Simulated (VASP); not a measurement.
OSZICAR of a VASP run on InAs (atoms displaced from the zinc-blende structure):

File OSZICAR:
```
       N       E                     dE             d eps       ncg     rms          rms(c)
DAV:   1     0.933237985313E+02    0.93324E+02   -0.62450E+03   936   0.100E+03
DAV:   2    -0.257877620171E+01   -0.95903E+02   -0.93168E+02  1006   0.265E+02
DAV:   3    -0.853005510025E+01   -0.59513E+01   -0.59055E+01  1221   0.747E+01
DAV:   4    -0.865599045589E+01   -0.12594E+00   -0.12589E+00  1079   0.123E+01
DAV:   5    -0.866078881215E+01   -0.47984E-02   -0.47981E-02  1269   0.199E+00    0.447E+00
DAV:   6    -0.837627511138E+01    0.28451E+00   -0.49641E-01  1386   0.135E+01    0.250E+00
DAV:   7    -0.834126959380E+01    0.35006E-01   -0.13936E-01  1227   0.384E+00    0.719E-01
DAV:   8    -0.833981121528E+01    0.14584E-02   -0.13367E-02  1126   0.159E+00    0.218E-01
DAV:   9    -0.834013192426E+01   -0.32071E-03   -0.96440E-04  1163   0.323E-01    0.130E-01
DAV:  10    -0.834023023220E+01   -0.98308E-04   -0.15694E-04  1147   0.210E-01    0.704E-02
DAV:  11    -0.834025374469E+01   -0.23512E-04   -0.71228E-05   996   0.131E-01    0.432E-02
DAV:  12    -0.834025343435E+01    0.31034E-06   -0.60548E-06   994   0.270E-02
   1 F= -.83402534E+01 E0= -.83399049E+01  d E =-.696973E-03
```

Problem. Which electronic solver shows in the log?

Solution. It is blocked Davidson (ALGO = Normal, or the opening steps of other solvers). The INCAR had ALGO = Normal.

Problem. Can the final energy be trusted as converged?

Solution. The calculation finished and met its thresholds. It stopped with EDIFF = 1E-6, NELM = 100 (PBEsol GGA, plane waves, VASP's PBE PAW potentials (set 64)).

The structure is a typed InAs crystal. The cell was not relaxed at this level, atoms are displaced from their ideal sites. The k-mesh is coarse (spacing up to 0.45 per Å, 2π included), so the numbers may not be converged in it. The run is one of a series of settings (KPOINTS 4×4×4 Γ-centred mesh against the base run), some of them coarse on purpose.
